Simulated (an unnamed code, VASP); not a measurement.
**Cross-check of Si3H (Si(100), buckled dimers) between VASP and the unnamed code**

One calculation is typed for both programs; each brings its own data sets and cutoff. How far apart do they land? The structure shown is the end of the VASP relaxation below.

Method: plane waves, with VASP 6.6.1 beside it; single point at PBE with D3(BJ) and single point at PBE, in the unnamed code.

## (1) Set-up

The cell holds 32 atoms: 24 Si and 8 H. Its edges and angles: a = 7.707 Å, b = 7.707 Å, c = 26.930 Å, α = 90.0°, β = 90.0°, γ = 90.0°. It derives from Si. As first built, before any earlier steps moved the atoms: six layers of Si with buckled dimers on top and H below. Vacuum lies along c.

## (2) VASP: relaxation, PBE with D3(BJ)

This run makes the geometry at which the two programs are then compared.

Lines of VASP's logs that name or quote its potential files are left out.

Contents of INCAR:

```
SYSTEM = Si3H
PREC = Normal
ENCUT = 300
EDIFF = 1E-05
NELM = 120
ISMEAR = 0
SIGMA = 0.05
LREAL = Auto
ALGO = Fast
GGA = PE
IVDW = 12
NBANDS = 80
LORBIT = 11
LWAVE = .FALSE.
LCHARG = .FALSE.
KPAR = 4
NCORE = 2
IBRION = 2
NSW = 40
ISIF = 2
EDIFFG = -0.03
POTIM = 0.4
MAXMIX = 40
IDIPOL = 3
LDIPOL = .TRUE.
DIPOL = 0.5 0.5 0.401
```

Contents of POSCAR:

```
Si3H
1.0
    7.7074639149      0.0000000000      0.0000000000
    0.0000000000      7.7074639149      0.0000000000
    0.0000000000      0.0000000000     26.9303520000
Si H
24 8
Selective dynamics
Direct
    0.0000000000      0.0000000000      0.3157318600  F F F
    0.5000000000      0.0000000000      0.3157318600  F F F
    0.0000000000      0.5000000000      0.3157318600  F F F
    0.5000000000      0.5000000000      0.3157318600  F F F
    0.2500000000      0.0000000000      0.3663253300  F F F
    0.7500000000      0.0000000000      0.3663253300  F F F
    0.2500000000      0.5000000000      0.3663253300  F F F
    0.7500000000      0.5000000000      0.3663253300  F F F
    0.2500000000      0.2500000000      0.4169188000  T T T
    0.7500000000      0.2500000000      0.4169188000  T T T
    0.2500000000      0.7500000000      0.4169188000  T T T
    0.7500000000      0.7500000000      0.4169188000  T T T
    0.0000000000      0.2500000000      0.4675122700  T T T
    0.5000000000      0.2500000000      0.4675122700  T T T
    0.0000000000      0.7500000000      0.4675122700  T T T
    0.5000000000      0.7500000000      0.4675122700  T T T
    0.0000000000      0.0000000000      0.5181057400  T T T
    0.5000000000      0.0000000000      0.5181057400  T T T
    0.0000000000      0.5000000000      0.5181057400  T T T
    0.5000000000      0.5000000000      0.5181057400  T T T
    0.2500000000      0.0973082700      0.5798390600  T T T
    0.7500000000      0.0973082700      0.5538460800  T T T
    0.2500000000      0.4026917300      0.5538460800  T T T
    0.7500000000      0.4026917300      0.5798390600  T T T
    0.0000000000      0.1430561400      0.2784961700  F F F
    0.0000000000      0.8569438600      0.2784961700  F F F
    0.5000000000      0.1430561400      0.2784961700  F F F
    0.5000000000      0.8569438600      0.2784961700  F F F
    0.0000000000      0.6430561400      0.2784961700  F F F
    0.0000000000      0.3569438600      0.2784961700  F F F
    0.5000000000      0.6430561400      0.2784961700  F F F
    0.5000000000      0.3569438600      0.2784961700  F F F
```

Contents of KPOINTS:

```
Automatic mesh
0
Gamma
3 3 1
0 0 0
```

Potentials, in the order of the species: Si and H (PBE family, release 64).

Started as:

```bash
$ mpirun -np 8 vasp_std
```

Numbers of over 12 decimals in the logs are rounded to 6 here.

What it wrote:

```text
[banner, memory and clock lines left out]
running    8 mpi-ranks, on    1 nodes
[...]
LDA part: xc-table for (Slater+PW92), standard interpolation
 POSCAR, INCAR and KPOINTS ok, starting setup
[...]
entering main loop
       N       E                     dE             d eps       ncg     rms          rms(c)
DAV:   1     0.379130464245E+03    0.37913E+03   -0.24733E+04   656   0.604E+02
DAV:   2    -0.108698847679E+03   -0.48783E+03   -0.47147E+03   896   0.149E+02
DAV:   3    -0.153042881471E+03   -0.44344E+02   -0.43606E+02   768   0.453E+01
DAV:   4    -0.154485387316E+03   -0.14425E+01   -0.14377E+01   904   0.968E+00
[...]
RMM:  21    -0.149272999354E+03   -0.17955E-04   -0.10370E-06   340   0.273E-03    0.601E-04
RMM:  22    -0.149273015327E+03   -0.15973E-04   -0.80408E-07   303   0.243E-03    0.381E-04
RMM:  23    -0.149273023211E+03   -0.78844E-05   -0.53154E-07   273   0.212E-03
   1 F= -.15551999E+03 E0= -.15551952E+03  d E =-.155520E+03
[... from here on, the cycles between the ionic steps are left out ...]
   2 F= -.15592676E+03 E0= -.15592663E+03  d E =-.406773E+00
  10 F= -.15659887E+03 E0= -.15659878E+03  d E =-.214458E-01
  11 F= -.15660610E+03 E0= -.15660607E+03  d E =-.286721E-01
  12 F= -.15661316E+03 E0= -.15661315E+03  d E =-.705717E-02
  13 F= -.15661344E+03 E0= -.15661343E+03  d E =-.734035E-02
  14 F= -.15661775E+03 E0= -.15661775E+03  d E =-.431136E-02
  15 F= -.15661798E+03 E0= -.15661797E+03  d E =-.453506E-02
  16 F= -.15662026E+03 E0= -.15662025E+03  d E =-.228099E-02
  17 F= -.15662074E+03 E0= -.15662073E+03  d E =-.276141E-02
  18 F= -.15662057E+03 E0= -.15662056E+03  d E =-.259636E-02
  19 F= -.15662086E+03 E0= -.15662085E+03  d E =-.288798E-02
  20 F= -.15662219E+03 E0= -.15662217E+03  d E =-.133041E-02
 trial-energy change:   -0.001330  1 .order   -0.001302   -0.002463   -0.000141
 step:   2.9687(harm=  2.9687)  dis= 0.00439  next Energy=  -156.622170 (dE=-0.131E-02)
 reached required accuracy - stopping structural energy minimisation
```

OUTCAR, selected parts (step 2):

```text
 Edisp (eV)   -6.21728

 Edisp (eV)   -6.21965

  Total      -5.64045     4.44842    -6.11708     0.00000     0.00000     0.00000
  in kB      -5.64884     4.45503    -6.12618     0.00000     0.00000     0.00000
  external pressure =       -2.44 kB  Pullay stress =        0.00 kB

 POSITION                                       TOTAL-FORCE (eV/Angst)
 -----------------------------------------------------------------------------------
      0.00000      0.00000      8.50277         0.000803     -0.157852     -0.269596
      3.85373      0.00000      8.50277        -0.000803     -0.157852     -0.269596
      0.00000      3.85373      8.50277        -0.000803      0.157852     -0.269596
      3.85373      3.85373      8.50277         0.000803      0.157852     -0.269596
      1.92687      0.00000      9.86527        -0.000000     -0.474689     -0.332532
      5.78060      0.00000      9.86527        -0.000000     -0.287979     -0.296431
      1.92687      3.85373      9.86527        -0.000000      0.287979     -0.296431
      5.78060      3.85373      9.86527        -0.000000      0.474689     -0.332532
      1.92687      1.91590     11.14737        -0.000000      0.023641      0.002769
      5.78060      1.93784     11.14737        -0.000000     -0.023641      0.002769
      1.92687      5.77151     11.28965        -0.000000     -0.001693     -0.011443
      5.78060      5.78969     11.28965        -0.000000      0.001693     -0.011443
      0.00000      1.92687     12.45655        -0.000000     -0.000000      0.005687
      3.85373      1.92687     12.45655        -0.000000     -0.000000      0.005687
[...]
-----------------------------------------------------------------------------------
    total drift:                               -0.000000      0.000000     -0.012440

  FREE ENERGIE OF THE ION-ELECTRON SYSTEM (eV)
  ---------------------------------------------------
  free  energy   TOTEN  =      -156.6221945222 eV

  energy  without entropy=     -156.6221518256  energy(sigma->0) =     -156.62217317

 reached required accuracy - stopping structural energy minimisation

[... 3 further parts left out ...]
[key lines of the parts left out:]
E-fermi :  -1.6762
```

The gap is read on the k-mesh alone, so it is an upper bound where the band edges lie off the mesh. The run keeps the 4 symmetry operations of its start, so it cannot find a distortion of lower symmetry.

## (3) the unnamed code: single point, PBE with D3(BJ)

The unnamed code runs on its default PAW (the set named soft_2) files.

The same cell, functional, mesh and smearing now go to the unnamed code, which takes its cutoff from its data sets.

Contents of input.yaml:

```yaml
crystal:
  lattice:
    - [7.70746391, 0.0, 0.0]
    - [0.0, 7.70746391, 0.0]
    - [0.0, 0.0, 26.930352]
  atoms:
    - { symbol: Si, position: [0.0, 0.0, 0.31573186] }
    - { symbol: Si, position: [0.5, 0.0, 0.31573186] }
    - { symbol: Si, position: [0.0, 0.5, 0.31573186] }
    - { symbol: Si, position: [0.5, 0.5, 0.31573186] }
    - { symbol: Si, position: [0.25, 0.0, 0.36632533] }
    - { symbol: Si, position: [0.75, 0.0, 0.36632533] }
    - { symbol: Si, position: [0.25, 0.5, 0.36632533] }
    - { symbol: Si, position: [0.75, 0.5, 0.36632533] }
    - { symbol: Si, position: [0.25, 0.24857683, 0.41393315] }
    - { symbol: Si, position: [0.75, 0.25142317, 0.41393315] }
    - { symbol: Si, position: [0.25, 0.74882031, 0.41921644] }
    - { symbol: Si, position: [0.75, 0.75117969, 0.41921644] }
    - { symbol: Si, position: [0.0, 0.25, 0.46254695] }
    - { symbol: Si, position: [0.5, 0.25, 0.46254695] }
    - { symbol: Si, position: [0.0, 0.75, 0.47146958] }
    - { symbol: Si, position: [0.5, 0.75, 0.47146958] }
    - { symbol: Si, position: [0.01501614, 0.01195142, 0.51867766] }
    - { symbol: Si, position: [0.48498386, 0.01195142, 0.51867766] }
    - { symbol: Si, position: [0.98498386, 0.48804858, 0.51867766] }
    - { symbol: Si, position: [0.51501614, 0.48804858, 0.51867766] }
    - { symbol: Si, position: [0.25, 0.08061026, 0.57326941] }
    - { symbol: Si, position: [0.75, 0.12674275, 0.54633259] }
    - { symbol: Si, position: [0.25, 0.37325725, 0.54633259] }
    - { symbol: Si, position: [0.75, 0.41938974, 0.57326941] }
    - { symbol: H, position: [0.0, 0.14305614, 0.27849617] }
    - { symbol: H, position: [0.0, 0.85694386, 0.27849617] }
    - { symbol: H, position: [0.5, 0.14305614, 0.27849617] }
    - { symbol: H, position: [0.5, 0.85694386, 0.27849617] }
    - { symbol: H, position: [0.0, 0.64305614, 0.27849617] }
    - { symbol: H, position: [0.0, 0.35694386, 0.27849617] }
    - { symbol: H, position: [0.5, 0.64305614, 0.27849617] }
    - { symbol: H, position: [0.5, 0.35694386, 0.27849617] }
hamiltonian:
  xc: pbe
  pseudopotentials: { kind: paw }
  dispersion: d3bj
kpoints:
  mp_grid: { grid: [3, 3, 1] }
scf:
  occupations: { method: gaussian, width: 0.05 }
  n_extra_bands: 12
efield:
  axis: 3
  dipole_correction: true
  ramp_width: 0.04
output:
  forces: true
  eigenvalues: true
```

Started as:

```bash
$ dft run input.yaml --threads 8 --pin off --max-ram 18432MiB --backend cpu --events-out ev --progress --plain --runs-dir out
```

What it wrote:

```text
scf.n_extra_bands = 12 over 52 filled bands (N_el = 104.0): the run solves 64 bands
Engine: dft, aarch64-unknown-linux-gnu
Pseudopotentials: kind: paw
Pseudopotential: Si, paw, valence charge 4, recommended cutoff 420 eV (normal), Si.paw
Pseudopotential: H, paw, valence charge 1, recommended cutoff 420 eV (normal), H.paw
Functional definition: PBE
  parameter kappa = 0.804
  parameter beta = 0.066725
  exchange = pbe_x(kappa = kappa, mu = beta*pi^2/3)
  correlation = pbe_c(beta = beta)
Crystal: 32 atoms, lattice volume = 1599.798 Å³
Basis set: ecut = 420 eV, 31263 PW (Γ), exchange–correlation on 108×108×384 points (8 copies of the dense FFT grid, shifted against one another)
Bands: 64, of which v1, the nominal top of the filled ones, is band 52 counted from 1 (51 counted from 0)
Symmetry: 4 space group operations
Space group: Pma2 (ITA 28), of the structure as read, at distance tolerance 1.2e-4 Å
k-points: 4 of 9
Non-local potential: Si, projectors of the file, l = 0: 2, l = 1: 2, l = 2: 2
Non-local potential: H, projectors of the file, l = 0: 2, l = 1: 1
PAW form: soft (Blöchl's): semilocal exchange-correlation on the pseudo side does not see the compensation charge
PAW one-centre angular grid: Si, 110 points (default); XC on 64 Gauss nodes
PAW one-centre angular grid: H, 110 points (default); XC on 64 Gauss nodes
Initial density: superposition of atomic densities (neutral atoms: chi_scale 0, normalization atom), corrected by the library's trained network
Initial wavefunctions: pseudopotential atomic-orbital guess
Functional: x = pbe(κ = 0.804, μ = 0.219515), c = pbe(β = 0.066725)
SCF iter   1: F=—  HF=-15385.965887 eV  |F-HF|=—  |Δ(HF+E_count)|=         —  Δρ=2.23e-3  dr2=3.47e-1  ethr=1.77e-3  p=-0.126 e·Å  D=-1.43e-2 V/Å  ΔV_dip=0.38 eV  dr2_dipole=5.54e-2  V_vac-E_F(+/−)=4.99/4.60 eV  ⟨swp⟩=9.2  Hψ=1512  notcnv=0  defer=2
efield: sawtooth ramp at fractional position 0.9059 (placed from the atoms, in the widest stretch of the axis that holds none; the zero of the levels goes with the place), width 0.0400; the density the first Hamiltonian is built on has a dipole p = -0.126 e·Å; the dipole correction subtracts the counter field D = -1.43e-2 V/Å, which shifts the + side's vacuum level by +0.38 eV against the − side's; the planar-averaged density in the ramp window peaks in size at 2.9e-6 e/Å³
preconditioner: auto → Resta (q_TF=auto, 1.730 Å⁻¹)  ε∞=2.9  [insulator: Δε(μ)=0.328 eV  Ē_g=6.866 eV  σ=0.050 eV  W_gap=1.00  n_scr=130 (ndim 8)  ℏωp=9.5 eV  f_vac=0.598  D(μ)=0.00/eV (n_scr^D=0)  ε∞_Penn≈2.9  vacuum switching on, ρ_ref=3.4e-3 e/Å³]
SCF iter   2: F=—  HF=-15385.936229 eV  |F-HF|=—  |Δ(HF+E_count)|=   2.97e-2  Δρ=1.21e-3  dr2=1.36e-1  ethr=3.34e-4  p=0.038 e·Å  D=4.31e-3 V/Å  ΔV_dip=-0.12 eV  dr2_dipole=3.89e-2  V_vac-E_F(+/−)=4.98/5.10 eV  ⟨swp⟩=4.5  Hψ=477  notcnv=0  defer=30
SCF iter   3: F=—  HF=-15385.925597 eV  |F-HF|=—  |Δ(HF+E_count)|=   1.06e-2  Δρ=7.37e-4  dr2=2.90e-2  ethr=1.30e-4  p=-0.063 e·Å  D=-7.18e-3 V/Å  ΔV_dip=0.19 eV  dr2_dipole=7.75e-3  V_vac-E_F(+/−)=5.04/4.85 eV  ⟨swp⟩=3.5  Hψ=348  notcnv=0  defer=30
SCF iter   4: F=—  HF=-15385.925153 eV  |F-HF|=—  |Δ(HF+E_count)|=   4.45e-4  Δρ=3.94e-4  dr2=6.17e-3  ethr=2.79e-5  p=-0.027 e·Å  D=-3.03e-3 V/Å  ΔV_dip=0.08 eV  dr2_dipole=1.06e-4  V_vac-E_F(+/−)=5.00/4.92 eV  ⟨swp⟩=2.0  Hψ=311  notcnv=0  defer=30
SCF iter   5: F=—  HF=-15385.925404 eV  |F-HF|=—  |Δ(HF+E_count)|=   2.51e-4  Δρ=1.27e-4  dr2=5.20e-4  ethr=5.93e-6  p=-0.028 e·Å  D=-3.12e-3 V/Å  ΔV_dip=0.08 eV  dr2_dipole=2.02e-6  V_vac-E_F(+/−)=5.01/4.93 eV  ⟨swp⟩=2.2  Hψ=408  notcnv=0  defer=30
SCF iter   6: F=—  HF=-15385.925579 eV  |F-HF|=—  |Δ(HF+E_count)|=   1.75e-4  Δρ=3.67e-5  dr2=3.07e-5  ethr=5.00e-7  p=-0.027 e·Å  D=-3.06e-3 V/Å  ΔV_dip=0.08 eV  dr2_dipole=1.75e-7  V_vac-E_F(+/−)=5.02/4.93 eV  ⟨swp⟩=2.2  Hψ=391  notcnv=0  defer=30
SCF iter   7: F=—  HF=-15385.925909 eV  |F-HF|=—  |Δ(HF+E_count)|=   3.29e-4  Δρ=1.02e-5  dr2=4.54e-6  ethr=2.95e-8  p=-0.026 e·Å  D=-2.97e-3 V/Å  ΔV_dip=0.08 eV  dr2_dipole=2.58e-8  V_vac-E_F(+/−)=5.01/4.93 eV  ⟨swp⟩=2.2  Hψ=408  notcnv=0  defer=30
SCF iter   8: F=—  HF=-15385.925910 eV  |F-HF|=—  |Δ(HF+E_count)|=   1.51e-6  Δρ=3.43e-6  dr2=3.09e-7  ethr=4.37e-9  p=-0.026 e·Å  D=-2.95e-3 V/Å  ΔV_dip=0.08 eV  dr2_dipole=9.16e-9  V_vac-E_F(+/−)=5.01/4.93 eV  ⟨swp⟩=2.0  Hψ=365  notcnv=0  defer=30
SCF iter   9: F=-15385.925910 eV  HF=-15385.925910 eV  |F-HF|=5.42e-10  |Δ(HF+E_count)|=   2.20e-7  Δρ=8.35e-7  dr2=2.75e-8  ethr=9.62e-11  p=-0.026 e·Å  D=-2.93e-3 V/Å  ΔV_dip=0.08 eV  dr2_dipole=7.09e-11  V_vac-E_F(+/−)=5.01/4.93 eV  ⟨swp⟩=17.5  Hψ=1570  notcnv=0
SCF 1 converged in 9 iterations: F = -15385.925910 eV  dr2 = 2.75e-8
  greatest PAW one-centre occupation: 0.676 electrons in one spin orbital (limit 2), on the Si atom at site 23 (counted from 0), in its partial waves of l = 0
SCF converged after 9 iterations
Free energy (F): -15385.925910 eV
Harris-Foulkes:  -15385.925910 eV  (|F-HF|=5.42e-10)
Internal energy: -15385.925855 eV  (E = F + TS)
E sigma→0 (E₀):  -15385.925883 eV
Entropy (-TS):   -0.000056 eV (-0.002 meV/atom)
Fermi energy:    -1.546783 eV
Dipole field:    D = -0.002926 V/Å  (p = -0.025868 e·Å, saw-weighted, corrected)
Work function:   Φ+ = 5.0132 eV   Φ− = 4.9344 eV
Levels:          The Fermi level and band energies are counted from a zero that moves with the ramp; work functions are not
--- Per-component energies (eV) ---
  E_band       = -656.843680
  E_kinetic    = 1067.722220
  E_local      = -34574.697118  (includes V_loc(G=0)·N_el)
  E_nonlocal   = 636.366506
  E_hartree    = 16741.114464
  E_xc         = -1389.916725
  E_vxc        = -1205.133788  (∫ρ·V_xc dr)
  E_paw        = -12309.667926  (= ΣΔE_a)
  E_vpaw       = -63.349132  (= ΣTr[D̂ρ^β])
  E_aug_tail   = -0.009748  (compensation charges beyond the density's cutoff)
  E_efield     = 0.000038  (sawtooth field / dipole correction)
  E_vefield    = 0.019149  (∫n·V_field dr)
  E_ewald      = 14449.382656
  E_disp       = -6.220222  (pairwise vdW)
  E_smearing   = -0.000056  (= −TS)
  E_closure    = -0.000000  (closes the sum)
  Σ components = -15385.925910   (vs F -15385.925910, Δ=0.00e0)
--- Forces (eV/Å), atoms counted from 1 ---
  atom   1  Si     0.00120566    -0.15697148    -0.30536831
  atom   2  Si    -0.00120566    -0.15697148    -0.30536831
  atom   3  Si    -0.00120566     0.15697148    -0.30536831
  atom   4  Si     0.00120566     0.15697148    -0.30536831
  atom   5  Si     0.00000000    -0.47424034    -0.33174859
  atom   6  Si     0.00000000    -0.28639165    -0.29418889
  atom   7  Si     0.00000000     0.28639165    -0.29418889
  atom   8  Si     0.00000000     0.47424034    -0.33174859
  atom   9  Si     0.00000000     0.02193041     0.00769384
  atom  10  Si     0.00000000    -0.02193041     0.00769384
  atom  11  Si     0.00000000    -0.00309356    -0.01761180
  atom  12  Si     0.00000000     0.00309356    -0.01761180
  atom  13  Si     0.00000000     0.00000000     0.00606905
  atom  14  Si     0.00000000    -0.00000000     0.00606905
  atom  15  Si    -0.00000000     0.00000000     0.00722011
  atom  16  Si     0.00000000     0.00000000     0.00722011
  atom  17  Si     0.00231097     0.00585371    -0.00638512
  atom  18  Si    -0.00231097     0.00585371    -0.00638512
  atom  19  Si    -0.00231097    -0.00585371    -0.00638512
  atom  20  Si     0.00231097    -0.00585371    -0.00638512
  atom  21  Si     0.00000000     0.02002763    -0.00889687
  atom  22  Si     0.00000000     0.00898351    -0.00537048
  atom  23  Si     0.00000000    -0.00898351    -0.00537048
  atom  24  Si     0.00000000    -0.02002763    -0.00889687
  atom  25  H      0.00538263     0.11331847     0.33158079
  atom  26  H     -0.01070071    -0.09323755     0.29859732
  atom  27  H     -0.00538263     0.11331847     0.33158079
  atom  28  H      0.01070071    -0.09323755     0.29859732
  atom  29  H      0.01070071     0.09323755     0.29859732
  atom  30  H     -0.00538263    -0.11331847     0.33158079
  atom  31  H     -0.01070071     0.09323755     0.29859732
  atom  32  H      0.00538263    -0.11331847     0.33158079
  max |Σ_I F_I| component: 3.14e-5 eV/Å
--- Band table (eV) ---
  k-point 0: bands = [... 48 lower, -2.2103, -2.1679, -1.9328, -1.9188, -1.4375, -0.5957, -0.5189, -0.4291, ... 8 higher]
  k-point 1: bands = [... 48 lower, -2.1843, -2.0085, -1.8751, -1.8229, -1.3197, -0.5862, -0.0158, 0.1449, ... 8 higher]
  k-point 2: bands = [... 48 lower, -2.2946, -2.2234, -2.0999, -1.7559, -0.8141, -0.6690, -0.0168, 0.1755, ... 8 higher]
  k-point 3: bands = [... 48 lower, -2.6547, -2.6103, -1.9679, -1.6699, -0.6460, -0.4707, 0.2897, 0.4862, ... 8 higher]
```

Elapsed: 12 s, on 8 threads of Arm Neoverse N1, shared host; peak memory 2.3 GiB.

The column dr2 measures how far the density is from self-consistency, as an energy; F and HF (Harris–Foulkes) agree once it is small.

## (4) Side by side

Known differences besides the PAW data sets themselves: the cutoff is 420 eV in the unnamed code and 300 eV in VASP (PREC = Normal, projectors in real space); VASP leaves aspherical gradient terms in its spheres out (LASPH is not set), the unnamed code keeps them. Total energies have different zeros and are not compared.

Compared:

```csv
quantity,unnamed code,VASP,difference
gap on the k mesh (eV),0.232,0.238,-0.006
```

Forces on 10 of the 32 atoms, picked by the larger force of the two programs (eV/Å; atoms numbered as in POSCAR):

```csv
atom,"unnamed code x, y, z","VASP x, y, z"
Si3,"-0.001, 0.157, -0.305","-0.001, 0.158, -0.270"
Si4,"0.001, 0.157, -0.305","0.001, 0.158, -0.270"
Si5,"0.000, -0.474, -0.332","0.000, -0.475, -0.333"
Si6,"0.000, -0.286, -0.294","0.000, -0.288, -0.296"
Si7,"0.000, 0.286, -0.294","0.000, 0.288, -0.296"
Si8,"0.000, 0.474, -0.332","0.000, 0.475, -0.333"
H25,"0.005, 0.113, 0.332","0.005, 0.129, 0.315"
H27,"-0.005, 0.113, 0.332","-0.005, 0.129, 0.315"
H30,"-0.005, -0.113, 0.332","-0.005, -0.129, 0.315"
H32,"0.005, -0.113, 0.332","0.005, -0.129, 0.315"
```

The forces differ by 10 meV/Å r.m.s., which is 6.6 % of the r.m.s. force of 0.15 eV/Å (both taken over all components, held atoms included).

[end of part 1 of 2]

[Lines on the potential files, build, host, timing and source positions are cut from VASP's logs without a mark.]

[Logs are printed without paths, hosts, clocks, repeated set-up lines and the standing remarks that a program may print on its own settings, such as how far it seeks lower states.]

[Hosts, paths, dates, database ids (printed as entryN), source tags and the programs' standing remarks are cut or masked in the printed files.]
